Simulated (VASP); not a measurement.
OSZICAR of a VASP run on ZrSe₂:

### OSZICAR
```
       N       E                     dE             d eps       ncg     rms          rms(c)
DAV:   1     0.114433603381E+03    0.11443E+03   -0.87056E+03   512   0.768E+02
DAV:   2    -0.891577858430E+01   -0.12335E+03   -0.12063E+03   504   0.210E+02
DAV:   3    -0.211900368358E+02   -0.12274E+02   -0.12258E+02   760   0.565E+01
DAV:   4    -0.213873720241E+02   -0.19734E+00   -0.19728E+00   520   0.767E+00
DAV:   5    -0.213984035930E+02   -0.11032E-01   -0.11031E-01   688   0.115E+00    0.127E+01
DAV:   6    -0.196307097078E+02    0.17677E+01   -0.83278E+00   464   0.146E+01    0.508E+00
DAV:   7    -0.195759682356E+02    0.54741E-01   -0.50123E-01   520   0.416E+00    0.209E+00
DAV:   8    -0.195745130947E+02    0.14551E-02   -0.81876E-02   544   0.170E+00    0.469E-01
DAV:   9    -0.195740143872E+02    0.49871E-03   -0.70429E-03   536   0.637E-01    0.198E-01
DAV:  10    -0.195734371161E+02    0.57727E-03   -0.12102E-03   640   0.231E-01    0.740E-02
DAV:  11    -0.195732739808E+02    0.16314E-03   -0.10747E-04   512   0.533E-02    0.280E-02
DAV:  12    -0.195731318345E+02    0.14215E-03   -0.30411E-04   536   0.670E-02    0.234E-02
DAV:  13    -0.195732324813E+02   -0.10065E-03   -0.74080E-05   480   0.402E-02    0.158E-02
DAV:  14    -0.195732515241E+02   -0.19043E-04   -0.26392E-05   504   0.191E-02    0.113E-02
DAV:  15    -0.195733299096E+02   -0.78385E-04   -0.67084E-06   504   0.113E-02    0.357E-03
DAV:  16    -0.195733528308E+02   -0.22921E-04   -0.43290E-06   448   0.656E-03    0.415E-03
DAV:  17    -0.195734103457E+02   -0.57515E-04   -0.43033E-06   392   0.603E-03    0.112E-03
DAV:  18    -0.195734293304E+02   -0.18985E-04   -0.16804E-06   432   0.347E-03    0.474E-04
DAV:  19    -0.195734343925E+02   -0.50621E-05   -0.33516E-07   376   0.161E-03    0.285E-04
DAV:  20    -0.195734352240E+02   -0.83158E-06   -0.49174E-08   344   0.672E-04
   1 F= -.19573435E+02 E0= -.19571996E+02  d E =-.287891E-02
```

**Question.** Which electronic solver shows in the log?

**Answer.** It is blocked Davidson (ALGO = Normal, or the opening steps of other solvers). The INCAR had ALGO = Normal.

**Question.** Can the final energy be trusted as converged?

**Answer.** Self-consistency was reached. It stopped with EDIFF = 1E-6, NELM = 100 (PBE GGA, plane waves, VASP's PBE PAW potentials (set 64)).  The cell holds a wide vacuum, so values per volume refer to the whole cell.

The cell is a sheet with vacuum, built from a generated structure.
